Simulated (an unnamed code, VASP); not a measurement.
# HfC in two plane-wave programs, part 2 of 2

One calculation is typed for both programs; each brings its own data sets. How far apart do they land? The cell is generated by rule, not measured, and may not be a known phase. The cell is taken from a series of runs on this material, whose earlier steps may have relaxed, scaled, displaced or heated it; both programs get it as it stands.

VASP 6.6.1 and the unnamed code.

So far. Step 2 (unnamed code: single point, PBEsol, pair 1): The run ends at a pressure of 8.23 GPa, with forces up to 0.57 eV/Å. Step 3 (VASP: single point, PBEsol, pair 1): The run ends at a pressure of 7.42 GPa, with forces up to 0.56 eV/Å.

### Step 5. VASP: single point, PBEsol, pair 2

Level of this step: PBEsol; plane waves and PAW (Hf_pv, C); invented cell (VASP).

A single point takes one fixed geometry, so differences don't come from the geometry; what else differs is listed under the comparison.

Input file INCAR:

```
SYSTEM = HfC
PREC = Accurate
ENCUT = 600
EDIFF = 1E-06
NELM = 120
ISMEAR = 1
SIGMA = 0.2
LREAL = .FALSE.
ALGO = Normal
GGA = PS
NBANDS = 36
LASPH = .TRUE.
LORBIT = 11
LWAVE = .FALSE.
LCHARG = .FALSE.
ISIF = 2
GGA_COMPAT = .FALSE.
KPAR = 2
```

Input file POSCAR:

```
HfC
1.0
   -2.8687710495      0.0000000000      0.0000000000
    0.0000000000      0.0000000000     -5.7375420989
    0.0000000000     -5.7375420989     -2.8687710495
Hf C
4 4
Direct
    0.0000000000      0.5000000000      0.0000000000
    0.0000000000      0.0000000000      0.0000000000
    0.0000000000      0.2500000000      0.5000000000
    0.0000000000      0.7500000000      0.5000000000
    0.3431384059      0.6250000000      0.2500000000
    0.6568615941      0.1250000000      0.2500000000
    0.6568615941      0.3750000000      0.7500000000
    0.3431384059      0.8750000000      0.7500000000
```

Input file KPOINTS:

```
Automatic mesh
0
Gamma
12 8 8
0 0 0
```

Potentials, in the order of the species: Hf_pv and C (PBE family, release 64).

Run with:

```sh
> mpirun -np 2 vasp_std
```

Numbers of over 12 decimals in the logs are rounded to 6 here.

The program printed:

```text
[banner, memory and clock lines left out]
running    2 mpi-ranks, on    1 nodes
[...]
[... a notice as in an earlier step ...]

 LDA part: xc-table for (Slater+PW92), standard interpolation
 POSCAR, INCAR and KPOINTS ok, starting setup
[...]
entering main loop
       N       E                     dE             d eps       ncg     rms          rms(c)
DAV:   1     0.259039961839E+03    0.25904E+03   -0.33167E+04 10584   0.171E+03
DAV:   2    -0.695703189947E+02   -0.32861E+03   -0.31834E+03 12472   0.391E+02
DAV:   3    -0.899368092521E+02   -0.20366E+02   -0.19935E+02 13296   0.658E+01
DAV:   4    -0.903308921959E+02   -0.39408E+00   -0.39243E+00 12984   0.933E+00
[...]
DAV:  13    -0.785917595487E+02    0.60921E-05   -0.84934E-05 12508   0.359E-02    0.592E-02
DAV:  14    -0.785917524253E+02    0.71235E-05   -0.25647E-05 12792   0.223E-02    0.442E-02
DAV:  15    -0.785917524450E+02   -0.19716E-07   -0.18447E-06  8656   0.662E-03
   1 F= -.78591752E+02 E0= -.78592744E+02  d E =0.297601E-02
```

OUTCAR, selected parts (step 5):

```text
  Total       -2.0983226     15.8777728     11.9381287      0.0000000      0.0000000     -0.0000000
  in kB      -35.5987852    269.3720347    202.5345775      0.0000000      0.0000000     -0.0000000
  external PRESSURE =     145.4359423 kB  Pullay stress =       0.0000000 kB

 POSITION                                       TOTAL-FORCE (eV/Angst)
 -----------------------------------------------------------------------------------
      0.00000      0.00000     -2.86877         0.000000      0.000000     -0.000000
      0.00000      0.00000      0.00000         0.000000      0.000000      0.000000
      0.00000     -2.86877     -2.86877        -0.000000      0.000000     -0.000000
      0.00000     -2.86877     -5.73754         0.000000      0.000000      0.000000
     -0.98439     -1.43439     -4.30316         0.017479     -0.489798     -0.000000
     -1.88439     -1.43439     -1.43439        -0.017479     -0.489798     -0.000000
     -1.88439     -4.30316     -4.30316        -0.017479      0.489798      0.000000
     -0.98439     -4.30316     -7.17193         0.017479      0.489798      0.000000
 -----------------------------------------------------------------------------------
    total drift:                               -0.000000     -0.000000     -0.000000

  FREE ENERGIE OF THE ION-ELECTRON SYSTEM (eV)
  ---------------------------------------------------
  free  energy   TOTEN  =       -78.5917524450 eV

  energy  without entropy=      -78.5947284523  energy(sigma->0) =      -78.59274445

[... 1 part as in an earlier step ...]

[... 2 further parts left out ...]
[key lines of the parts left out:]
E-fermi :   6.6513
```

The run ends at a pressure of 14.54 GPa, with forces up to 0.49 eV/Å.

### Step 6. The unnamed code: single point, PBEsol, pair 2

The same cell, functional, mesh and smearing now go to the unnamed code, which takes its cutoff from its data sets.

The cell is taken from a series of runs on this material, whose earlier steps may have relaxed, scaled, displaced or heated it; both programs get it as it stands.

Input file input.yaml:

```yaml
crystal:
  lattice:
    - [-2.8687710495, 0.0, 0.0]
    - [0.0, 0.0, -5.7375420989]
    - [0.0, -5.7375420989, -2.8687710495]
  atoms:
    - { symbol: Hf, position: [1.0, 0.5, 0.0] }
    - { symbol: Hf, position: [1.0, 0.0, 0.0] }
    - { symbol: Hf, position: [1.0, 0.25, 0.5] }
    - { symbol: Hf, position: [1.0, 0.75, 0.5] }
    - { symbol: C, position: [0.3431384059, 0.625, 0.25] }
    - { symbol: C, position: [0.6568615941, 0.125, 0.25] }
    - { symbol: C, position: [0.6568615941, 0.375, 0.75] }
    - { symbol: C, position: [0.3431384059, 0.875, 0.75] }
kpoints:
  mp_grid: { grid: [12, 8, 8] }
hamiltonian:
  xc: pbesol
scf:
  occupations: { method: methfessel_paxton, width: 0.2 }
output:
  forces: true
  stress: true
  eigenvalues: true
```

Run with:

```sh
> dft run input.yaml --threads 4 --pin off --max-ram 7168MiB --backend cpu --events-out ev --progress --plain --runs-dir out
```

The program printed:

```text
[...]
Crystal: 8 atoms, lattice volume = 94.438 Å³
Basis set: ecut = 420 eV, 1859 PW (Γ), exchange–correlation on 40×80×90 points (8 copies of the dense FFT grid, shifted against one another)
Bands: 72, of which v1, the nominal top of the filled ones, is band 60 counted from 1 (59 counted from 0)
Symmetry: 8 space group operations
[...]
k-points: 147 of 768
[...]
k-point 0: bands = [... 56 lower, 20.7698, 21.4967, 21.5582, 21.6532, 22.0169, 22.1134, 23.1847, 23.2148, ... 8 higher]
  k-point 1: bands = [... 56 lower, 20.5849, 21.3180, 21.6430, 21.6757, 21.9891, 22.0606, 22.9044, 23.4128, ... 8 higher]
  k-point 2: bands = [... 56 lower, 20.2009, 21.0433, 21.4122, 21.6772, 21.9928, 22.1759, 22.6814, 23.1614, ... 8 higher]
  k-point 146: bands = [... 56 lower, 19.9172, 20.8322, 20.9234, 21.3349, 22.1548, 23.5404, 23.8375, 24.0324, ... 8 higher]
[key lines of the parts left out:]
SCF converged after 9 iterations
Free energy (F): -63376.566660 eV
Fermi energy:    21.707754 eV
P = ⅓ Tr σ = 15.5397 GPa (155.397 kbar)
```

Elapsed: 16 s, on 4 threads of Arm Neoverse V2, shared host; peak memory 0.95 GiB.

The run ends at a pressure of 15.54 GPa, with forces up to 0.49 eV/Å.

### Step 7. Side by side

What differs besides the data sets and the points named for the pairs above, as far as they apply: the data sets hold 120 valence electrons in the unnamed code (on its default PAW (the set named soft_2) files) and 56 in VASP. Total energies have different zeros and are not compared.

The two programs side by side:

```
      quantity  unnamed  VASP  difference
pressure (GPa)   15.54  14.54       +1.00
```

Forces (eV/Å; atoms numbered as in POSCAR):

```csv
atom,"unnamed code x, y, z","VASP x, y, z"
Hf1,"0.000, 0.000, 0.000","0.000, 0.000, 0.000"
Hf2,"0.000, 0.000, 0.000","0.000, 0.000, 0.000"
Hf3,"0.000, 0.000, 0.000","0.000, 0.000, 0.000"
Hf4,"0.000, 0.000, 0.000","0.000, 0.000, 0.000"
C5,"0.046, -0.491, 0.000","0.017, -0.490, 0.000"
C6,"-0.046, -0.491, 0.000","-0.017, -0.490, 0.000"
C7,"-0.046, 0.491, 0.000","-0.017, 0.490, 0.000"
C8,"0.046, 0.491, 0.000","0.017, 0.490, 0.000"
```

The forces differ by 11 meV/Å r.m.s., which is 5.7 % of the r.m.s. force of 0.200 eV/Å (both taken over all components).

### Step 8. VASP: single point, PBEsol, pair 3

With cell and atoms fixed, the geometry can't cause a difference; cores, projectors, grids and the points listed under the comparison can.

INCAR is that of step 5.

Input file POSCAR:

```
HfC
1.0
   -2.8687710495      0.0000000000      0.0000000000
    0.0000000000      0.0000000000     -5.7375420989
    0.0000000000     -5.7375420989     -2.8687710495
Hf C
4 4
Direct
    0.0000000000      0.5000000000      0.0000000000
    0.0000000000      0.0000000000      0.0000000000
    0.0000000000      0.2500000000      0.5000000000
    0.0000000000      0.7500000000      0.5000000000
    0.2908512078      0.6250000000      0.2500000000
    0.7091487922      0.1250000000      0.2500000000
    0.7091487922      0.3750000000      0.7500000000
    0.2908512078      0.8750000000      0.7500000000
```

KPOINTS is that of step 5.

Run with:

```sh
> mpirun -np 2 vasp_std
```

The program printed:

```text
[... set-up lines as in an earlier step ...]
 entering main loop
       N       E                     dE             d eps       ncg     rms          rms(c)
DAV:   1     0.264480109799E+03    0.26448E+03   -0.33207E+04 10584   0.171E+03
DAV:   2    -0.691573569202E+02   -0.33364E+03   -0.32301E+03 12536   0.392E+02
DAV:   3    -0.898153536258E+02   -0.20658E+02   -0.20245E+02 13364   0.665E+01
DAV:   4    -0.902116819097E+02   -0.39633E+00   -0.39372E+00 13028   0.941E+00
[...]
DAV:  12    -0.783195340220E+02    0.82294E-04   -0.59489E-04 12332   0.969E-02    0.223E-01
DAV:  13    -0.783195349930E+02   -0.97099E-06   -0.31964E-05 12864   0.305E-02    0.116E-01
DAV:  14    -0.783195350442E+02   -0.51225E-07   -0.14239E-06  7508   0.606E-03
   1 F= -.78319535E+02 E0= -.78319624E+02  d E =0.266778E-03
```

Parts of OUTCAR (step 8):

```text
  Total        1.9232996     23.9564682     19.2690692      0.0000000      0.0000000      0.0000000
  in kB       32.6294589    406.4299602    326.9065770      0.0000000      0.0000000      0.0000000
  external PRESSURE =     255.3219987 kB  Pullay stress =       0.0000000 kB

 POSITION                                       TOTAL-FORCE (eV/Angst)
 -----------------------------------------------------------------------------------
      0.00000      0.00000     -2.86877         0.000000      0.000000      0.000000
      0.00000      0.00000      0.00000         0.000000      0.000000     -0.000000
      0.00000     -2.86877     -2.86877         0.000000     -0.000000      0.000000
      0.00000     -2.86877     -5.73754         0.000000      0.000000      0.000000
     -0.83439     -1.43439     -4.30316        -0.980957     -0.647369     -0.000000
     -2.03439     -1.43439     -1.43439         0.980957     -0.647369     -0.000000
     -2.03439     -4.30316     -4.30316         0.980957      0.647369      0.000000
     -0.83439     -4.30316     -7.17193        -0.980957      0.647369      0.000000
 -----------------------------------------------------------------------------------
    total drift:                               -0.000000     -0.000000     -0.000000

  FREE ENERGIE OF THE ION-ELECTRON SYSTEM (eV)
  ---------------------------------------------------
  free  energy   TOTEN  =       -78.3195350442 eV

  energy  without entropy=      -78.3198018224  energy(sigma->0) =      -78.31962397

[... 2 parts as in an earlier step ...]

[... 1 further part left out ...]
[key lines of the parts left out:]
E-fermi :   6.5712
```

The run ends at a pressure of 25.53 GPa, with forces up to 1.2 eV/Å.

### Step 9. The unnamed code: single point, PBEsol, pair 3

The same cell, functional, mesh and smearing now go to the unnamed code, which takes its cutoff from its data sets.

The cell is taken from a series of runs on this material, whose earlier steps may have relaxed, scaled, displaced or heated it; both programs get it as it stands.

input.yaml, the sections that differ from step 6:

```yaml
crystal:
  lattice:
    - [-2.8687710495, 0.0, 0.0]
    - [0.0, 0.0, -5.7375420989]
    - [0.0, -5.7375420989, -2.8687710495]
  atoms:
    - { symbol: Hf, position: [1.0, 0.5, 0.0] }
    - { symbol: Hf, position: [1.0, 0.0, 0.0] }
    - { symbol: Hf, position: [1.0, 0.25, 0.5] }
    - { symbol: Hf, position: [1.0, 0.75, 0.5] }
    - { symbol: C, position: [0.2908512078, 0.625, 0.25] }
    - { symbol: C, position: [0.7091487922, 0.125, 0.25] }
    - { symbol: C, position: [0.7091487922, 0.375, 0.75] }
    - { symbol: C, position: [0.2908512078, 0.875, 0.75] }
# kpoints, hamiltonian, scf, output: as in step 6
```

Run with:

```sh
> dft run input.yaml --threads 4 --pin off --max-ram 7168MiB --backend cpu --events-out ev --progress --plain --runs-dir out
```

The program printed:

```text
[...]
Crystal: 8 atoms, lattice volume = 94.438 Å³
Basis set: ecut = 420 eV, 1859 PW (Γ), exchange–correlation on 40×80×90 points (8 copies of the dense FFT grid, shifted against one another)
Bands: 72, of which v1, the nominal top of the filled ones, is band 60 counted from 1 (59 counted from 0)
Symmetry: 8 space group operations
[...]
k-points: 147 of 768
[...]
k-point 0: bands = [... 56 lower, 20.6045, 21.2528, 21.4452, 21.5584, 21.8339, 22.9066, 23.1779, 23.5384, ... 8 higher]
  k-point 1: bands = [... 56 lower, 20.4028, 21.0879, 21.4759, 21.6377, 21.6928, 22.9290, 23.2618, 23.5187, ... 8 higher]
  k-point 2: bands = [... 56 lower, 19.9670, 20.8445, 21.3415, 21.3419, 21.9110, 22.9503, 23.2841, 23.3109, ... 8 higher]
  k-point 146: bands = [... 56 lower, 19.6820, 20.4601, 20.7270, 21.1261, 22.0857, 23.2562, 23.7674, 23.9068, ... 8 higher]
[key lines of the parts left out:]
SCF converged after 9 iterations
Free energy (F): -63376.318949 eV
Fermi energy:    21.624067 eV
P = ⅓ Tr σ = 26.1639 GPa (261.639 kbar)
```

Wall time 15 s (4 threads of Arm Neoverse V2, shared host); peak memory 0.95 GiB.

The run ends at a pressure of 26.16 GPa, with forces up to 1.1 eV/Å.

### Step 10. Comparison

What differs besides the data sets and the points named for the pairs above, as far as they apply: the data sets hold 120 valence electrons in the unnamed code (on its default PAW (the set named soft_2) files) and 56 in VASP. Total energies have different zeros and are not compared.

Both answers:

```csv
quantity,unnamed code,VASP,difference
pressure (GPa),26.16,25.53,+0.63
```

Forces (eV/Å; atoms numbered as in POSCAR):

| atom | unnamed code x, y, z | VASP x, y, z |
| --- | --- | --- |
| Hf1 | 0.000, 0.000, 0.000 | 0.000, 0.000, 0.000 |
| Hf2 | 0.000, 0.000, 0.000 | 0.000, 0.000, 0.000 |
| Hf3 | 0.000, 0.000, 0.000 | 0.000, 0.000, 0.000 |
| Hf4 | 0.000, 0.000, 0.000 | 0.000, 0.000, 0.000 |
| C5 | -0.926, -0.646, 0.000 | -0.981, -0.647, 0.000 |
| C6 | 0.926, -0.646, 0.000 | 0.981, -0.647, 0.000 |
| C7 | 0.926, 0.646, 0.000 | 0.981, 0.647, 0.000 |
| C8 | -0.926, 0.646, 0.000 | -0.981, 0.647, 0.000 |

The forces differ by 22 meV/Å r.m.s., which is 4.7 % of the r.m.s. force of 0.480 eV/Å (both taken over all components). VASP's last cycles still show a density residual of 1e-02, so its state may not be settled.

### Step 11. Results

| Item | Value |
| --- | --- |
| r.m.s. force difference (single point, PBEsol, pair 1) | 2.0 % of the r.m.s. force |
| difference in pressure (single point, PBEsol, pair 1) | 0.81 GPa |
| r.m.s. force difference (single point, PBEsol, pair 2) | 5.7 % of the r.m.s. force |
| difference in pressure (single point, PBEsol, pair 2) | 1.00 GPa |
| r.m.s. force difference (single point, PBEsol, pair 3) | 4.7 % of the r.m.s. force |
| difference in pressure (single point, PBEsol, pair 3) | 0.63 GPa |

In words: The r.m.s. force difference is 5.7 % of the r.m.s. force (single point, PBEsol, pair 2), beyond the 3 % picked in this series as the mark of a large difference. The data sets hold unlike numbers of valence electrons (120 in the unnamed code and 64 in VASP and 120 in the unnamed code and 56 in VASP), so part of the differences may come from the potentials. VASP's data sets differ among the pairs, so a change from pair to pair isn't the functional's or the coupling's alone. What causes the difference of the single point, PBEsol, pair 3 pair stays open here. How closely two codes agree says nothing of how well the functional describes the real material.

[Lines on the potential files, build, host, timing and source positions are cut from VASP's logs without a mark.]

[Logs are printed without paths, hosts, clocks, repeated set-up lines and the standing remarks that a program may print on its own settings, such as how far it seeks lower states.]

[Hosts, paths, dates, database ids (printed as entryN), source tags and the programs' standing remarks are cut or masked in the printed files.]

[VASP runs that did not converge can be left out without a line of their own.]
